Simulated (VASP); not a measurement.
Method: PBE GGA, VASP's PBE PAW potentials (set 64) (plane waves; VASP).

Input for VASP

### INCAR
```
ALGO=Fast
EDIFF=1E-6
ENCUT=400
GGA=PE
ISIF=2
ISMEAR=1
ISPIN=2
LASPH=.TRUE.
LCHARG=.FALSE.
LMAXMIX=6
LORBIT=10
LREAL=.FALSE.
LWAVE=.FALSE.
NELM=100
PREC=Accurate
SIGMA=0.1
SYSTEM=MnPt3
```

### KPOINTS
```
Automatic mesh
0
Gamma
7 7 7
0 0 0
```

### POSCAR
```
MnPt3
1.0
  3.9109600000   0.0000000000   0.0000000000
  0.0000000000   3.9109600000   0.0000000000
  0.0000000000   0.0000000000   3.9109600000
Mn Pt
1 3
Cart
  0.0000000000   0.0000000000   0.0000000000
  0.0000000000   1.9554800000   1.9554800000
  1.9554800000   0.0000000000   1.9554800000
  1.9554800000   1.9554800000   0.0000000000
```

POTCAR, in this order: Mn_pv Pt (PBE.64 set). Program: vasp_std. The INCAR's line for the spin-polarised start is left out here.

Output of the run:

File OUTCAR:
```
 ion  position               nearest neighbor table
   1  0.000  0.000  0.000-   2 2.77   3 2.77   4 2.77   2 2.77   3 2.77   2 2.77   4 2.77   2 2.77
                             3 2.77   4 2.77   3 2.77   4 2.77
   2  0.000  0.500  0.500-   1 2.77   3 2.77   4 2.77   1 2.77   4 2.77   1 2.77   3 2.77   1 2.77
                             3 2.77   4 2.77   4 2.77   3 2.77
   3  0.500  0.000  0.500-   1 2.77   2 2.77   4 2.77   1 2.77   4 2.77   2 2.77   4 2.77   4 2.77
                             1 2.77   2 2.77   1 2.77   2 2.77
   4  0.500  0.500  0.000-   1 2.77   2 2.77   3 2.77   2 2.77   3 2.77   1 2.77   3 2.77   3 2.77
                             1 2.77   2 2.77   2 2.77   1 2.77
  LATTYP: Found a simple cubic cell.
 ALAT       =     3.9109600000
 Subroutine PRICEL returns:
 Original cell was already a primitive cell.
 Subroutine GETGRP returns: Found 48 space group operations
The static configuration has the point symmetry O_h .
The dynamic configuration has the point symmetry O_h .
The overall configuration has the point symmetry O_h .
 Subroutine INISYM returns: Found 48 space group operations
 Subroutine IBZKPT returns following result:
 Found     20 irreducible k-points:

 Following reciprocal coordinates:
            Coordinates               Weight
  0.000000  0.000000  0.000000      1.000000
  0.142857  0.000000  0.000000      6.000000
...
```

OSZICAR:
```
       N       E                     dE             d eps       ncg     rms          rms(c)
DAV:   1     0.309931205442E+03    0.30993E+03   -0.19713E+04  2296   0.138E+03
DAV:   2    -0.140820839540E+02   -0.32401E+03   -0.31013E+03  2318   0.369E+02
DAV:   3    -0.305067549944E+02   -0.16425E+02   -0.15454E+02  2421   0.840E+01
DAV:   4    -0.308898756535E+02   -0.38312E+00   -0.38069E+00  2308   0.126E+01
DAV:   5    -0.308967740676E+02   -0.68984E-02   -0.68953E-02  2315   0.179E+00    0.242E+01
RMM:   6    -0.362124323930E+02   -0.53157E+01   -0.33628E+01  2326   0.439E+01    0.374E+01
RMM:   7    -0.285475270422E+02    0.76649E+01   -0.81064E+00  2214   0.205E+01    0.132E+01
RMM:   8    -0.285290098378E+02    0.18517E-01   -0.13568E+00  2219   0.865E+00    0.669E+00
RMM:   9    -0.286974840083E+02   -0.16847E+00   -0.22225E-01  2406   0.309E+00    0.374E+00
RMM:  10    -0.287104484257E+02   -0.12964E-01   -0.37440E-02  2330   0.113E+00    0.157E+00
RMM:  11    -0.287103223346E+02    0.12609E-03   -0.14129E-02  2358   0.698E-01    0.613E-01
RMM:  12    -0.287125200439E+02   -0.21977E-02   -0.29079E-03  2451   0.365E-01    0.182E-01
RMM:  13    -0.287125748337E+02   -0.54790E-04   -0.62622E-04  2563   0.138E-01    0.990E-02
RMM:  14    -0.287125553225E+02    0.19511E-04   -0.11472E-04  2622   0.701E-02    0.380E-02
RMM:  15    -0.287125518561E+02    0.34664E-05   -0.27213E-05  2439   0.354E-02    0.142E-02
RMM:  16    -0.287125503446E+02    0.15115E-05   -0.82025E-06  2147   0.181E-02    0.855E-03
RMM:  17    -0.287125504395E+02   -0.94880E-07   -0.16564E-06  1346   0.891E-03
   1 F= -.28712550E+02 E0= -.28712691E+02  d E =0.421331E-03  mag=     4.2920
```

OUTCAR:
```
------------------------ aborting loop because EDIFF is reached ----------------------------------------
  FORCE on cell =-STRESS in cart. coord.  units (eV):
  Direction    XX          YY          ZZ          XY          YZ          ZX
  --------------------------------------------------------------------------------------
  Total        0.7908547      0.7908547      0.7908547     -0.0000000      0.0000000      0.0000000
  in kB       21.1815227     21.1815227     21.1815227     -0.0000000      0.0000000      0.0000000
  external PRESSURE =      21.1815227 kB  Pullay stress =       0.0000000 kB
  volume of cell :       59.82
      direct lattice vectors                 reciprocal lattice vectors
     3.910960000  0.000000000  0.000000000     0.255691697  0.000000000  0.000000000
     0.000000000  3.910960000  0.000000000     0.000000000  0.255691697  0.000000000
     0.000000000  0.000000000  3.910960000     0.000000000  0.000000000  0.255691697
 POSITION                                       TOTAL-FORCE (eV/Angst)
 -----------------------------------------------------------------------------------
      0.00000      0.00000      0.00000         0.000000      0.000000      0.000000
      0.00000      1.95548      1.95548         0.000000      0.000000      0.000000
      1.95548      0.00000      1.95548         0.000000      0.000000      0.000000
      1.95548      1.95548      0.00000         0.000000      0.000000      0.000000
 -----------------------------------------------------------------------------------
    total drift:                                0.000000      0.000000      0.000000
  FREE ENERGIE OF THE ION-ELECTRON SYSTEM (eV)
  ---------------------------------------------------
  free  energy   TOTEN  =       -28.7125504395 eV

  energy  without entropy=      -28.7129717703  energy(sigma->0) =      -28.71269088

 total charge

# of ion       s       p       d       tot
------------------------------------------
    1        0.287   6.241   4.950  11.479
    2        0.669   0.614   8.043   9.326
    3        0.669   0.614   8.043   9.326
    4        0.669   0.614   8.043   9.326
--------------------------------------------------
tot          2.295   8.083  29.079  39.457

 magnetization (x)

# of ion       s       p       d       tot
------------------------------------------
    1        0.018   0.030   3.714   3.762
    2       -0.021  -0.035   0.191   0.135
    3       -0.021  -0.035   0.191   0.135
    4       -0.021  -0.035   0.191   0.135
--------------------------------------------------
tot         -0.045  -0.075   4.288   4.168
```
(Selected blocks of OUTCAR.)

The run has a spin-polarised start. Other spin orders were not tried in this run.

The structure comes from a computed database's MnPt3 entry (Pm-3m); how it stands against other phases isn't given here. The cell was not relaxed at this level. The run is one of a series of settings (ALGO = Fast against the base run), some of them coarse on purpose.
